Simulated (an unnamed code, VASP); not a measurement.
One calculation of LaCuP, two programs

Contents of POSCAR:

```
LaCuP
1.0
    2.0767890000      3.5971040000      0.0000000000
   -2.0767890000      3.5971040000      0.0000000000
    0.0000000000      0.0000000000      6.7349420000
P Cu La
1 1 1
Direct
    0.3333000000      0.3334000000      0.2260000000
    0.3333000000      0.3334000000      0.6310000000
    0.0000000000      0.0000000000      0.0000000000
```

File INCAR.step1:

```
SYSTEM = LaCuP
  ALGO = Normal
  EDIFF = 1E-4
  ENCUT = 520
  GGA = PE
  ISMEAR = -5
  LASPH = .TRUE.
  LCHARG = .FALSE.
  LMAXMIX = 6
  LREAL = .FALSE.
  LWAVE = .TRUE.
  NELM = 60
  PREC = Accurate
  SIGMA = 0.1
```

INCAR.step2

```
SYSTEM = LaCuP
  ALGO = Normal
  EDIFF = 1E-7
  ENCUT = 520
  ISIF = 2
  ISMEAR = -5
  ISTART = 1
  LASPH = .TRUE.
  LCHARG = .FALSE.
  LMAXMIX = 6
  LMIXTAU = .TRUE.
  LORBIT = 11
  LREAL = .FALSE.
  LWAVE = .FALSE.
  METAGGA = R2SCAN
  NELM = 60
  PREC = Accurate
  SIGMA = 0.1
```

File KPOINTS:

```
k-points
0
G
  7 7 4
  0 0 0
```

Input for the unnamed code:

```yaml
crystal:
  lattice:
    - [2.076789, 3.597104, 0.0]
    - [-2.076789, 3.597104, 0.0]
    - [0.0, 0.0, 6.734942]
  atoms:
    - { symbol: P, position: [0.3333, 0.3334, 0.226] }
    - { symbol: Cu, position: [0.3333, 0.3334, 0.631] }
    - { symbol: La, position: [0.0, 0.0, 0.0] }
  symmetry: { tolerance: 0.0003 }
kpoints:
  mp_grid: { grid: [7, 7, 4], shift: [0, 0, 0] }
  band_path:
    path:
      - [0.0, 0.0, 0.0]
      - [0.5, 0.5, 0.0]
      - [0.33333333, 0.66666667, 0.0]
      - [0.0, 0.0, 0.0]
      - [0.0, 0.0, 0.5]
      - [0.5, 0.5, 0.5]
      - [0.33333333, 0.66666667, 0.5]
      - [0.0, 0.0, 0.5]
      - [0.5, 0.5, 0.5]
      - [0.5, 0.5, 0.0]
      - [0.33333333, 0.66666667, 0.5]
    npoints: 6
magnetization:
  spin_polarized: false
scf:
  occupations: { method: tetrahedron }
  lower_state_search: "off"
  max_iter: 200
hamiltonian:
  pseudopotentials: { kind: paw }
  xc: r2scan
basis:
  ecutwfc: 500
  fft_grid_basis: typed
output:
  forces: true
  stress: true
  eigenvalues: true
  bader: true
  populations: true
  elf: true
  write_potential: true
  volumetric_format: npy
  dos:
    e_range: [-12, 8]
    de: 0.05
    projected: { site_lists: { Cu: [Cu], La: [La], P: [P] } }
checkpoint:
  read: saved_state
```

The cell was built by a generator and needn't be a form met in nature.

Alike in both runs: task single point; functional r2SCAN; k mesh 7 × 7 × 4; occupations tetrahedron; no spin polarisation.

|  | VASP | unnamed code |
| --- | --- | --- |
| version | VASP 6.6.1 | unnamed code |
| potentials or method | VASP PAW PBE potentials, release 64 (P, Cu, La) | PAW plane waves |
| plane-wave cutoff (eV) | 520 | 500 |
| valence electrons in the cell | 27 | 35 |

The unnamed code gave:

* pressure (GPa): -3.4
* largest component of the traceless stress (GPa): 8.19
* rms of the force components (eV/Å): 0.307

Problem. Estimate VASP's values.

Solution. Pressure (GPa): -3.5; largest component of the traceless stress (GPa): 8.17; rms of the force components (eV/Å): 0.306.

Atom by atom the forces differ by 0.015 eV/Å (rms over components). With one functional, cell and mesh, what is left measures potentials, basis and numerics. The two sets of potentials don't hold the same shells in valence. The unnamed code warned: «band_table_not_solved_further».

Caveats: the PAW data sets were made with another functional, which shifts forces and pressure a little (VASP); tetrahedron occupations give inexact forces and stress in metals. The runs have no spin-orbit coupling, so splittings on La are missing.
